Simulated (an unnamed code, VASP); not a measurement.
# Te2Mo in two plane-wave programs, part 2 of 2

Wanted: the spread between two codes on one cell, functional and k mesh. The cell is taken from a series of runs on this material, whose earlier steps may have relaxed, scaled, displaced or heated it; both programs get it as it stands.

VASP 6.6.1 and the unnamed code.

So far: Starting point; the unnamed code: single point, PBE0, spin-orbit coupling.

## (3) VASP: single point, PBE0, spin-orbit coupling

Level of this step: PBE0, spin-orbit coupling, no spin polarisation; plane waves and PAW (Mo_sv, Te) (VASP).

The same cell, functional, mesh and smearing now go to VASP, with its own data sets.

Lines of VASP's logs that name or quote its potential files are left out.

The run reads the wave functions of an earlier VASP run, which isn't shown here.

INCAR reads:

```
SYSTEM = Te2Mo
PREC = Accurate
ENCUT = 400
EDIFF = 1E-06
NELM = 100
ISMEAR = -1
SIGMA = 0.02
LREAL = .FALSE.
ALGO = Normal
LHFCALC = .TRUE.
AEXX = 0.25
GGA = PE
LASPH = .TRUE.
LNONCOLLINEAR = .TRUE.
MAGMOM = 0 0 0 0 0 0 0 0 0
NBANDS = 38
GGA_COMPAT = .FALSE.
LSORBIT = .TRUE.
LMAXMIX = 4
PRECFOCK = Fast
LORBIT = 11
LWAVE = .FALSE.
LCHARG = .FALSE.
KPAR = 4
NCORE = 4
ISIF = 2
LDIPOL = .TRUE.
IDIPOL = 3
DIPOL = 0.5 0.5 0.285
LVHAR = .TRUE.
```

POSCAR reads:

```
Te2Mo
1.0
    3.5550790444      0.0000000000      0.0000000000
   -1.7775395222      3.0787887649      0.0000000000
    0.0000000000      0.0000000000     31.5341825584
Mo Te
1 2
Direct
    0.3333333333      0.6666666667      0.2854045759
    0.6666666667      0.3333333333      0.3427368186
    0.6666666667      0.3333333333      0.2280723333
```

KPOINTS reads:

```
Automatic mesh
0
Gamma
6 6 1
0 0 0
```

PAW data sets: Mo_sv and Te (PBE family, release 64).

Started as:

```sh
$ mpirun -np 16 vasp_ncl
```

Numbers of over 12 decimals in the logs are rounded to 6 here.

The log of the run:

```text
[banner, memory and clock lines left out]
running   16 mpi-ranks, on    1 nodes
 distrk:  each k-point on    4 cores,    4 groups
 distr:  one band on    4 cores,    1 groups

 POSCAR found type information on POSCAR MoTe
 POSCAR found :  2 types and       3 ions
 LDA part: xc-table for (Slater+PW92), standard interpolation
 found WAVECAR, reading the header
 POSCAR, INCAR and KPOINTS ok, starting setup
 FFT: planning ... GRIDC
 FFT: planning ... GRID_SOFT
 FFT: planning ... GRID
 reading WAVECAR
 the WAVECAR file was read successfully
 initial charge from wavefunction
 entering main loop
       N       E                     dE             d eps       ncg     rms          rms(c)
DAV:   1    -0.242938169271E+02   -0.24294E+02   -0.22098E+00   820   0.937E+00    0.162E+01
DAV:   2    -0.242759180262E+02    0.17899E-01   -0.11079E-01   808   0.318E+00    0.109E+01
DAV:   3    -0.242835326780E+02   -0.76147E-02   -0.19239E-02   856   0.845E-01    0.664E+00
DAV:   4    -0.242802737354E+02    0.32589E-02   -0.81586E-03   834   0.738E-01    0.400E+00
DAV:   5    -0.242812978821E+02   -0.10241E-02   -0.22547E-03   908   0.258E-01    0.257E+00
DAV:   6    -0.242811122766E+02    0.18561E-03   -0.10259E-03   828   0.264E-01    0.162E+00
DAV:   7    -0.242812373483E+02   -0.12507E-03   -0.11952E-04   876   0.741E-02    0.976E-01
DAV:   8    -0.242812410014E+02   -0.36531E-05   -0.87019E-05   868   0.809E-02    0.584E-01
DAV:   9    -0.242812646281E+02   -0.23627E-04   -0.10904E-05   882   0.217E-02    0.366E-01
DAV:  10    -0.242812731546E+02   -0.85265E-05   -0.81702E-06   846   0.226E-02    0.225E-01
DAV:  11    -0.242812793160E+02   -0.61614E-05   -0.11169E-06   738   0.840E-03    0.134E-01
DAV:  12    -0.242812825044E+02   -0.31884E-05   -0.87496E-07   674   0.770E-03    0.793E-02
DAV:  13    -0.242812845724E+02   -0.20679E-05   -0.10636E-07   522   0.274E-03    0.482E-02
DAV:  14    -0.242812857912E+02   -0.12189E-05   -0.86086E-08   528   0.216E-03    0.290E-02
DAV:  15    -0.242812865085E+02   -0.71727E-06   -0.27113E-08   522   0.123E-03
   1 F= -.24281287E+02 E0= -.24281287E+02  d E =-.672123E-13  mag=    -0.0000     0.0000     0.0000
```

Parts of OUTCAR (step 3):

```text
ion  position               nearest neighbor table
   1  0.333  0.667  0.285-   3 2.74   3 2.74   3 2.74   2 2.74   2 2.74   2 2.74
   2  0.667  0.333  0.343-   1 2.74   1 2.74   1 2.74   3 3.62
   3  0.667  0.333  0.228-   1 2.74   1 2.74   1 2.74   2 3.62

  LATTYP: Found a hexagonal cell.
 ALAT       =     3.5550790444
 C/A-ratio  =     8.8701776148

 Subroutine GETGRP returns: Found 12 space group operations
 (whereof  6 operations were pure point group operations)

The static configuration has the point symmetry C_3v.
 The point group associated with its full space group is D_3h.

 Found     10 irreducible k-points:

   k-points           NKPTS =     10   k-points in BZ     NKDIM =     36   number of bands    NBANDS=     38

   dimension x,y,z NGX =    24 NGY =   24 NGZ =  210
   dimension x,y,z NGXF=    48 NGYF=   48 NGZF=  420

   ENCUT  =  400.0 eV  29.40 Ry    5.42 a.u.   5.80  5.80 51.42*2*pi/ulx,y,z

   NELECT =      26.0000    total number of electrons

 k-points in reciprocal lattice and weights: Automatic mesh
   0.00000000  0.00000000  0.00000000       0.028
   0.16666667  0.00000000  0.00000000       0.083
  -0.16666667  0.00000000  0.00000000       0.083
   0.33333333 -0.00000000  0.00000000       0.083
  -0.33333333  0.00000000  0.00000000       0.083
   0.50000000  0.00000000  0.00000000       0.083
   0.16666667  0.16666667  0.00000000       0.167
   0.33333333  0.16666667  0.00000000       0.167
  -0.33333333 -0.16666667  0.00000000       0.167
   0.33333333  0.33333333  0.00000000       0.056

  exchange ACFDT corr.  =         0.00000000  see jH, gK, PRB 81, 115126

 dipolmoment           0.000000      0.000000     -0.000001 electrons x Angstroem

 average (electrostatic) potential at core
       1 -77.9439       2 -91.9949       3 -91.9949

 E-fermi :  -1.9985

 k-point     1 :       0.0000    0.0000    0.0000
  band No.  band energies     occupation
    ...
     22      -3.9847      1.00000
     23      -3.6091      1.00000
     24      -3.6091      1.00000
     25      -3.2203      1.00000
     26      -3.2203      1.00000
     27       1.2616      0.00000
     28       1.2616      0.00000
     29       1.6583      0.00000
     30       1.6583      0.00000
     31       1.9263      0.00000
    ...

 k-point     2 :       0.1667    0.0000    0.0000
  band No.  band energies     occupation
    ...
     22      -4.3133      1.00000
     23      -3.7266      1.00000
     24      -3.7266      1.00000
     25      -3.3473      1.00000
     26      -3.3473      1.00000
     27       0.4068      0.00000
     28       0.4068      0.00000
     29       0.6102      0.00000
     30       0.6102      0.00000
     31       1.2039      0.00000
    ...

 k-point     3 :      -0.1667    0.0000    0.0000
  band No.  band energies     occupation
    ...
     22      -4.3133      1.00000
     23      -3.7266      1.00000
     24      -3.7266      1.00000
     25      -3.3473      1.00000
     26      -3.3473      1.00000
     27       0.4068      0.00000
     28       0.4068      0.00000
     29       0.6102      0.00000
     30       0.6102      0.00000
     31       1.2039      0.00000
    ...

  Total       -1.7997509     -1.7997509     -1.9999420      0.0000000      0.0000000      0.0000000
  in kB       -8.3543418     -8.3543418     -9.2836176      0.0000000      0.0000000      0.0000000
  external PRESSURE =      -8.6641004 kB  Pullay stress =       0.0000000 kB

  energy-cutoff  :      400.00
  volume of cell :      345.15
      direct lattice vectors                 reciprocal lattice vectors
     3.555079044  0.000000000  0.000000000     0.281287698  0.162401528  0.000000000
    -1.777539522  3.078788765  0.000000000     0.000000000  0.324803056  0.000000000
     0.000000000  0.000000000 31.534182558     0.000000000  0.000000000  0.031711620

 POSITION                                       TOTAL-FORCE (eV/Angst)
 -----------------------------------------------------------------------------------
     -0.00000      2.05253      9.00000        -0.000000      0.000000      0.000000
      1.77754      1.02626     10.80793         0.000000     -0.000000     -0.521946
      1.77754      1.02626      7.19207        -0.000000     -0.000000      0.521946
 -----------------------------------------------------------------------------------
    total drift:                                0.000000     -0.000000      0.000020

  FREE ENERGIE OF THE ION-ELECTRON SYSTEM (eV)
  ---------------------------------------------------
  free  energy   TOTEN  =       -24.2812865085 eV

  energy  without entropy=      -24.2812865085  energy(sigma->0) =      -24.28128651

 vacuum level on the upper side and lower side of the slab         2.792         2.792

 Spin-Orbit-Coupling matrix elements
 Ion:    1  E_soc:     -0.2046816
 Ion:    2  E_soc:     -0.1886275
 Ion:    3  E_soc:     -0.1886276

 total charge
# of ion       s       p       d       tot
------------------------------------------
    1        2.246   6.152   3.898  12.296
    2        1.343   2.111   0.061   3.515
    3        1.343   2.111   0.061   3.515
--------------------------------------------------
tot          4.932  10.374   4.020  19.326

 magnetization (x)
# of ion       s       p       d       tot
------------------------------------------
    1        0.000   0.000   0.000   0.000
    2       -0.000   0.000   0.000   0.000
    3        0.000   0.000  -0.000  -0.000
--------------------------------------------------
tot          0.000   0.000   0.000   0.000

 magnetization (y)
# of ion       s       p       d       tot
------------------------------------------
    1        0.000   0.000  -0.000  -0.000
    2        0.000  -0.000   0.000  -0.000
    3        0.000   0.000   0.000   0.000
--------------------------------------------------
tot          0.000  -0.000  -0.000  -0.000

 magnetization (z)
# of ion       s       p       d       tot
------------------------------------------
    1        0.000   0.000   0.000   0.000
    2        0.000   0.000  -0.000   0.000
    3        0.000   0.000  -0.000  -0.000
--------------------------------------------------
tot          0.000   0.000  -0.000   0.000

[... 3 further parts left out ...]
```

The k-mesh is coarse for unscreened exact exchange, which converges slowly with it.

## (4) Differences

Known differences besides the potentials themselves: spin-orbit coupling enters by fully relativistic files in the unnamed code and inside the spheres in VASP; exact exchange at q = 0 is treated differently, which shows on coarse meshes; VASP keeps PBE cores, the unnamed code makes them for the functional; the unnamed code cuts the interaction across the vacuum, VASP repeats the sheet with a dipole correction (LDIPOL); the data sets hold 46 valence electrons in the unnamed code (on its fully relativistic PAW (standard-fr) files) and 26 in VASP; the cutoff is 420 eV in the unnamed code and 400 eV in VASP; VASP takes a coarser grid for exact exchange (PRECFOCK = Fast). Total energies have different zeros and are not compared.

Both answers:

```
              quantity  unnamed  VASP  difference
gap on the k mesh (eV)   1.906  1.936      -0.030
```

A gap on the mesh is an upper bound, since the band edges may lie between its points. Where the cell holds vacuum, a pressure given here is an average over it and none of the material.

## (5) What came out

| Quantity | Value |
| --- | --- |
| difference in gap on the k mesh (single point, PBE0, spin-orbit coupling) | -0.030 eV |

In words: The difference in gap on the k mesh is -0.030 eV (single point, PBE0, spin-orbit coupling), within the 0.08 eV picked in this series as the mark of a large difference. The data sets hold unlike numbers of valence electrons (46 in the unnamed code and 26 in VASP), so part of the differences may come from the potentials. Such differences can come from data sets, numerical settings and the points named under the comparisons, not from the functional's error against experiment.

[Lines on the potential files, build, host, timing and source positions are cut from VASP's logs without a mark.]

[Logs are printed without paths, hosts, clocks, repeated set-up lines and the standing remarks that a program may print on its own settings, such as how far it seeks lower states.]

[Hosts, paths, dates, database ids (printed as entryN), source tags and the programs' standing remarks are cut or masked in the printed files.]

[VASP runs that did not converge can be left out without a line of their own.]
